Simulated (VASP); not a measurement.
# AgAuCl4 (P4/mmm) in VASP: a series of runs

AgAuCl4 is run at these levels: PBEsol; tasks: single point, relaxation of cell and atoms.

Everything below comes from runs of VASP 6.6.1. Logs are shortened: lines on timing, memory, paths and dates and some standing lists are left out, and cuts for length are marked.

## 1. The cell of the first run

Symmetry: P4/mmm, No. 123, tetragonal system. The conventional cell has a = 4.770 Å, b = 4.770 Å, c = 7.678 Å, α = 90.00°, β = 90.00°, γ = 90.00°. Within 4.8 Å of Ag (site symmetry 4/mmm) lie 16 Cl at 3.65 to 4.52 Å and 4 Ag at 4.77 Å. Within 3.2 Å of Au (site symmetry 4/mmm) lie 6 Cl at 2.39 to 2.43 Å. Cl (site symmetry mmm) has 2 Au at 2.39 Å within 3.2 Å. Cl (site symmetry 4mm) has 1 Au at 2.43 Å and 1 Cl at 2.81 Å within 3.2 Å.

## 2. Single point, PBEsol

Input file INCAR:

```
  ALGO = Normal
  EDIFF = 1E-6
  ENCUT = 520
  GGA = PS
  ISIF = 2
  ISMEAR = 0
  LASPH = T
  LCHARG = T
  LELF = T
  LREAL = F
  LVHAR = T
  LWAVE = F
  NBANDS = 34
  NELM = 100
  PREC = Accurate
  SIGMA = 0.1
```

Input file KPOINTS:

```
k-points
0
Gamma
  4 4 2
```

Input file POSCAR:

```
AgAuCl4
1.0
    4.7702618278      0.0000000000      0.0000000000
    0.0000000000      4.7702618278      0.0000000000
    0.0000000000      0.0000000000      7.6779185318
Ag Au Cl
1 1 4
Direct
    0.5000000000      0.5000000000      0.5000000000
    0.0000000000      0.0000000000      0.0000000000
    0.5000000000      0.0000000000      0.0000000000
    0.0000000000      0.5000000000      0.0000000000
    0.0000000000      0.0000000000      0.3169739672
    0.0000000000      0.0000000000      0.6830260328
```

Potentials or basis: VASP PAW PBE potentials, release 64 (Ag, Au, Cl).

On the command line:

```
$ cat potpaw_PBE.64/Ag/POTCAR potpaw_PBE.64/Au/POTCAR potpaw_PBE.64/Cl/POTCAR > POTCAR
$ mpirun -np 1 vasp_std > vasp.out
```

OUTCAR:

```text
EDIFF = 1E-6
   ENCUT = 520
   GGA = PS
   ISIF = 2
   ISMEAR = 0
   LASPH = T
   LREAL = F
   NELM = 100
   PREC = Accurate

 ion  position               nearest neighbor table
   1  0.500  0.500  0.500-
   2  0.000  0.000  0.000-   3 2.39   4 2.39   4 2.39   3 2.39   5 2.43   6 2.43
   3  0.500  0.000  0.000-   2 2.39   2 2.39
   4  0.000  0.500  0.000-   2 2.39   2 2.39
   5  0.000  0.000  0.317-   2 2.43
   6  0.000  0.000  0.683-   2 2.43

  LATTYP: Found a simple tetragonal cell.
 ALAT       =     4.7702618278
 C/A-ratio  =     1.6095381782

  Lattice vectors:

 A1 = (   4.7702618278,   0.0000000000,   0.0000000000)
 A2 = (   0.0000000000,   4.7702618278,   0.0000000000)
 A3 = (   0.0000000000,   0.0000000000,   7.6779185318)

Analysis of symmetry for initial positions (statically):
=====================================================================
 Subroutine PRICEL returns:
 Original cell was already a primitive cell.

 Routine SETGRP: Setting up the symmetry group for a
 simple tetragonal supercell.

 Subroutine GETGRP returns: Found 16 space group operations
 (whereof 16 operations were pure point group operations)
 out of a pool of 16 trial point group operations.

The static configuration has the point symmetry D_4h.

Analysis of symmetry for dynamics (positions and initial velocities):
=====================================================================
 Subroutine PRICEL returns:
 Original cell was already a primitive cell.

 Routine SETGRP: Setting up the symmetry group for a
 simple tetragonal supercell.

 Subroutine GETGRP returns: Found 16 space group operations
 (whereof 16 operations were pure point group operations)
 out of a pool of 16 trial point group operations.

The dynamic configuration has the point symmetry D_4h.

 Subroutine INISYM returns: Found 16 space group operations
 (whereof 16 operations are pure point group operations),
 and found     1 'primitive' translations

----------------------------------------------------------------------------------------

                                     Primitive cell

  volume of cell :     174.7141

  direct lattice vectors                    reciprocal lattice vectors
     4.770261828  0.000000000  0.000000000     0.209632099  0.000000000  0.000000000
     0.000000000  4.770261828  0.000000000     0.000000000  0.209632099  0.000000000
     0.000000000  0.000000000  7.677918532     0.000000000  0.000000000  0.130243633

  length of vectors
     4.770261828  4.770261828  7.677918532     0.209632099  0.209632099  0.130243633

  position of ions in fractional coordinates (direct lattice)
     0.500000000  0.500000000  0.500000000
     0.000000000  0.000000000  0.000000000
     0.500000000  0.000000000  0.000000000
     0.000000000  0.500000000  0.000000000
     0.000000000  0.000000000  0.316973967
     0.000000000  0.000000000  0.683026033

  ion indices of the primitive-cell ions
   primitive index   ion index
                 1           1
                 2           2
                 3           3
                 4           4
                 5           5
                 6           6

----------------------------------------------------------------------------------------

 KPOINTS: k-points

Automatic generation of k-mesh.
 Grid dimensions read from file:
 generate k-points for:    4    4    2

 Generating k-lattice:

  Cartesian coordinates                     Fractional coordinates (reciprocal lattice)
     0.052408025  0.000000000  0.000000000     0.250000000  0.000000000  0.000000000
     0.000000000  0.052408025  0.000000000     0.000000000  0.250000000  0.000000000
     0.000000000  0.000000000  0.065121816     0.000000000  0.000000000  0.500000000

  Length of vectors
     0.052408025  0.052408025  0.065121816

  Shift w.r.t. Gamma in fractional coordinates (k-lattice)
     0.000000000  0.000000000  0.000000000

 Subroutine IBZKPT returns following result:
 ===========================================

 Found     12 irreducible k-points:

 Following reciprocal coordinates:
            Coordinates               Weight
  0.000000  0.000000  0.000000      1.000000
  0.250000  0.000000  0.000000      4.000000
  0.500000  0.000000  0.000000      2.000000
  0.250000  0.250000  0.000000      4.000000
  0.500000  0.250000  0.000000      4.000000
  0.500000  0.500000  0.000000      1.000000
  0.000000  0.000000  0.500000      1.000000
  0.250000  0.000000  0.500000      4.000000
  0.500000  0.000000  0.500000      2.000000
  0.250000  0.250000  0.500000      4.000000
  0.500000  0.250000  0.500000      4.000000
  0.500000  0.500000  0.500000      1.000000
   k-points           NKPTS =     12   k-points in BZ     NKDIM =     12   number of bands    NBANDS=     34
   number of dos      NEDOS =    301   number of ions     NIONS =      6
   total plane-waves  NPLWV =  77760
   dimension x,y,z NGX =    36 NGY =   36 NGZ =   60
   dimension x,y,z NGXF=    72 NGYF=   72 NGZF=  120
   ions per type =               1   1   4
   NGX,Y,Z   is equivalent  to a cutoff of  12.55, 12.55, 12.99 a.u.
   NGXF,Y,Z  is equivalent  to a cutoff of  25.09, 25.09, 25.98 a.u.
 SYSTEM =  unknown system
   PREC   = accura    normal or accurate (medium, high low for compatibility)
   ISTART =      0    job   : 0-new  1-cont  2-samecut
   ICHARG =      2    charge: 1-file 2-atom 10-const
   ISPIN  =      1    spin polarized calculation?
   LNONCOLLINEAR =      F non collinear calculations
   LSORBIT =      F    spin-orbit coupling
   LASPH  =      T    aspherical Exc in radial PAW
   ENCUT  =  520.0 eV  38.22 Ry    6.18 a.u.   8.87  8.87 14.28*2*pi/ulx,y,z
   NELM   =    100;   NELMIN=  2; NELMDL= -5     # of ELM steps
   EDIFF  = 0.1E-05   stopping-criterion for ELM
   LREAL  =      F    real-space projection
   EDIFFG = 0.1E-04   stopping-criterion for IOM
   NSW    =      0    number of steps for IOM
   IBRION =     -1    ionic relax: 0-MD 1-quasi-New 2-CG
   NFREE  =      0    steps in history (QN), initial steepest desc. (CG)
   ISIF   =      2    stress and relaxation
   ISYM   =      2    0-nonsym 1-usesym 2-fastsym
   POTIM  = 0.5000    time-step for ionic-motion
   TEBEG  =    0.0;   TEEND  =   0.0 temperature during run
   PSTRESS=    0.0 pullay stress
   NELECT =      50.0000    total number of electrons
   NUPDOWN=      -1.0000    fix difference up-down
   EMIN   =  10.00;   EMAX   =-10.00  energy-range for DOS
   EFERMI =   0.00;   METHOD = LEGACY
   ISMEAR =     0;   SIGMA  =   0.10  broadening in eV -4-tet -1-fermi 0-gaus
   EFERMI_NEDOS =   21; number of points for ismear=-14 and -15
   IALGO  =     38    algorithm
   IMIX   =      4    mixing-type and parameters
     AMIX     =   0.40;   BMIX     =  1.00
     AMIX_MAG =   1.60;   BMIX_MAG =  1.00
  volume/ion in A,a.u.               =      29.12       196.50
  Fermi-wavevector in a.u.,A,eV,Ry     =   1.078836  2.038705 15.835652  1.163888
  Thomas-Fermi vector in A             =   2.214785
   LORBIT       =      0    0 simple, 1 ext, 2 COOP (PROOUT), +10 PAW based schemes
   GGA     = PS    functional components
   LHFCALC =     F    Hartree Fock is set to
   AEXX    =    0.0000 exact exchange contribution
   IVDW    =     0    specifies the selected vdW correction
   LEPSILON=     F    determine dielectric tensor
   LRPA    =     F    only Hartree local field effects (RPA)
 non-spin polarized calculation
 Gauss-broadening in eV      SIGMA  =   0.10
  energy-cutoff  :      520.00
  volume of cell :      174.71
 maximum number of plane-waves:      4716
 NGX is ok and might be reduce to    36
   NGX = 17   NGY = 17   NGZ = 29

 number of electron      49.9999993 magnetization

 Free energy of the ion-electron system (eV)
  ---------------------------------------------------
  ext. energy  EPLUGINS =         0.00000000
  ---------------------------------------------------
  free energy    TOTEN  =       -14.48817741 eV

  energy without entropy =      -14.47411112  energy(sigma->0) =      -14.48114427

 E-fermi :   0.9795     XC(G=0):  -8.2550

 val. band max:        0.9615536431   @ k =   0.2500   0.2500   0.0000
 cond. band min:       0.9999235719   @ k =   0.2500   0.2500   0.5000
 fundamental gap:      0.0383699288
 Fermi energy:         0.9795352802

 k-point     1 :       0.0000    0.0000    0.0000
  band No.  band energies     occupation
      1     -14.3712      2.00000
      2     -13.5420      2.00000
      3     -13.4317      2.00000
      4     -12.8454      2.00000
      5      -5.0606      2.00000
      6      -3.5227      2.00000
[... 26 lines left out ...]
     33       8.3778      0.00000
     34      10.6560      0.00000

 k-point     2 :       0.2500    0.0000    0.0000
  band No.  band energies     occupation
      1     -14.2084      2.00000
      2     -13.5313      2.00000
      3     -13.4280      2.00000
      4     -12.8372      2.00000
      5      -5.3224      2.00000
      6      -5.0434      2.00000
[... 26 lines left out ...]
     33       9.7619      0.00000
     34      10.4137      0.00000

 k-point     3 :       0.5000    0.0000    0.0000
  band No.  band energies     occupation
      1     -14.0290      2.00000
      2     -13.5152      2.00000
      3     -13.4296      2.00000
      4     -12.8289      2.00000
      5      -6.3252      2.00000
      6      -5.0261      2.00000
[... 26 lines left out ...]
     33       9.8082      0.00000
     34      10.1234      0.00000
[... 260 lines left out ...]
 k-point    11 :       0.5000    0.2500    0.5000
  band No.  band energies     occupation
      1     -13.7644      2.00000
      2     -13.5064      2.00000
      3     -13.3933      2.00000
      4     -12.9798      2.00000
      5      -6.3300      2.00000
      6      -5.2731      2.00000
[... 26 lines left out ...]
     33       9.2171      0.00000
     34       9.3892      0.00000

 k-point    12 :       0.5000    0.5000    0.5000
  band No.  band energies     occupation
      1     -13.4976      2.00000
      2     -13.4976      2.00000
      3     -13.3847      2.00000
      4     -13.0378      2.00000
      5      -6.5384      2.00000
      6      -6.1411      2.00000
[... 26 lines left out ...]
     33       8.4431      0.00000
     34       9.0987      0.00000

------------------------ aborting loop because EDIFF is reached ----------------------------------------

  FORCE on cell =-STRESS in cart. coord.  units (eV):
  Direction    XX          YY          ZZ          XY          YZ          ZX
  --------------------------------------------------------------------------------------
  -------------------------------------------------------------------------------------
  Total        0.2257633      0.2257633     -0.3337778      0.0000000      0.0000000      0.0000000
  in kB        2.0703129      2.0703129     -3.0608367      0.0000000      0.0000000      0.0000000
  external PRESSURE =       0.3599297 kB  Pullay stress =       0.0000000 kB

 VOLUME and BASIS-vectors are now :
 -----------------------------------------------------------------------------
  energy-cutoff  :      520.00
  volume of cell :      174.71
      direct lattice vectors                 reciprocal lattice vectors
     4.770261828  0.000000000  0.000000000     0.209632099  0.000000000  0.000000000
     0.000000000  4.770261828  0.000000000     0.000000000  0.209632099  0.000000000
     0.000000000  0.000000000  7.677918532     0.000000000  0.000000000  0.130243633

 POSITION                                       TOTAL-FORCE (eV/Angst)
 -----------------------------------------------------------------------------------
      2.38513      2.38513      3.83896        -0.000000      0.000000      0.000000
      0.00000      0.00000      0.00000        -0.000000      0.000000      0.000000
      2.38513      0.00000      0.00000        -0.000000      0.000000      0.000000
      0.00000      2.38513      0.00000        -0.000000      0.000000      0.000000
      0.00000      0.00000      2.43370        -0.000000     -0.000000     -0.057693
      0.00000      0.00000      5.24422         0.000000     -0.000000      0.057693
 -----------------------------------------------------------------------------------
    total drift:                                0.000000      0.000000     -0.000000

  FREE ENERGIE OF THE ION-ELECTRON SYSTEM (eV)
  ---------------------------------------------------
  free  energy   TOTEN  =       -14.4881774147 eV

  energy  without entropy=      -14.4741111175  energy(sigma->0) =      -14.48114427
```

It took 40 s on 1 thread of Intel Xeon 6975P-C (Granite Rapids), shared host; peak memory 0.29 GiB.

Results:

* Free energy: -14.4882 eV
* Pressure: 0.0 GPa
* Largest force: 0.058 eV/Å
* Band gap on the k mesh: zero (bands 25 and 26 overlap by 2.21 eV)

Forces in eV/Å, atoms in the order of the input:
```
Ag   0.000  0.000  0.000
Au   0.000  0.000  0.000
Cl   0.000  0.000  0.000
Cl   0.000  0.000  0.000
Cl   0.000  0.000 -0.058
Cl   0.000  0.000  0.058
```

Caveat: the k points lie up to 0.41 Å⁻¹ apart, too coarse for converged energies and pressures of a metal; the PAW data sets were made with another functional, which shifts forces and pressure a little; spin-orbit coupling is left out, which moves the levels of the heavy elements.

(Continued in part 2 of 2.)
